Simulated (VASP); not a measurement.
VASP runs on Te (space group P3_121) share one base input (PBE GGA, plane waves, VASP's PBE PAW potentials (set 64)) and change the settings named in each case.

KPOINTS:
```
Automatic mesh
0
Gamma
7 7 5
```

INCAR:
```
ALGO  =  Normal
EDIFF  =  1E-6
ENCUT  =  300
GGA  =  PE
ISIF  =  2
ISMEAR  =  0
LASPH  =  .TRUE.
LCHARG  =  .FALSE.
LMAXMIX  =  4
LREAL  =  .FALSE.
LWAVE  =  .FALSE.
NELM  =  100
PREC  =  Accurate
SIGMA  =  0.2
SYSTEM  =  Te
```

**POSCAR**
```
Te
5.869380
  0.7798818615   0.0000000000   0.0000000000
 -0.3899408455   0.6753975718   0.0000000000
  0.0000000000   0.0000000000   1.0000000000
Te
3
Direct
  0.2567000000   0.0000000000   0.3333330000
  0.0000000000   0.2567000000   0.6666670000
  0.7433000000   0.7433000000   0.0000000000
```

POTCAR, in this order: Te (PBE.64 set). Program: vasp_std.

```
change                                                                                                                          E(σ→0) (eV/atom)  pressure (GPa)  largest force (eV/Å)  −TS (eV)
------------------------------------------------------------------------------------------------------------------------------  ----------------  --------------  --------------------  --------
base run                                                                                                                                 -3.1356            1.28                 0.323   -0.0002
GGA = PS                                                                                                                                 -3.4930               …                     …         …
GGA_COMPAT = .FALSE., LNONCOLLINEAR = .TRUE., LSORBIT = .TRUE., MAGMOM = 0.0 0.0 0.0 0.0 0.0 0.0 0.0 0.0 0.0, program vasp_ncl           -3.2503               …                     …         …
KPOINTS 1×1×1 Γ-centred mesh                                                                                                             -0.9968           16.33                 0.430    0.0000
```

Some entries are withheld; supply them.

- GGA_COMPAT = .FALSE., LNONCOLLINEAR = .TRUE., LSORBIT = .TRUE., MAGMOM = 0.0 0.0 0.0 0.0 0.0 0.0 0.0 0.0 0.0, program vasp_ncl, pressure (GPa): 1.56
- GGA_COMPAT = .FALSE., LNONCOLLINEAR = .TRUE., LSORBIT = .TRUE., MAGMOM = 0.0 0.0 0.0 0.0 0.0 0.0 0.0 0.0 0.0, program vasp_ncl, largest force (eV/Å): 0.363
- GGA_COMPAT = .FALSE., LNONCOLLINEAR = .TRUE., LSORBIT = .TRUE., MAGMOM = 0.0 0.0 0.0 0.0 0.0 0.0 0.0 0.0 0.0, program vasp_ncl, −TS (eV): -0.0008
- GGA = PS, pressure (GPa): -0.89
- GGA = PS, largest force (eV/Å): 0.270
- GGA = PS, −TS (eV): -0.0003

Energies of different potentials or functionals have different zeros. Unless said otherwise, spin-orbit coupling is left out, though it shifts the bands of the heavy elements here.

Left out are runs that ran out of time, are held back, or changed the cell or the kind of run, fixed moments of cells without a moment, rows past the twelfth, gaps on odd meshes, pressures of charged cells and columns that move by less than the noise.

The structure comes from a computed database's Te entry; how it stands against other phases isn't given here. The cell was not relaxed at this level, forces remain on its atoms, its lattice was scaled by up to 2.5 %.
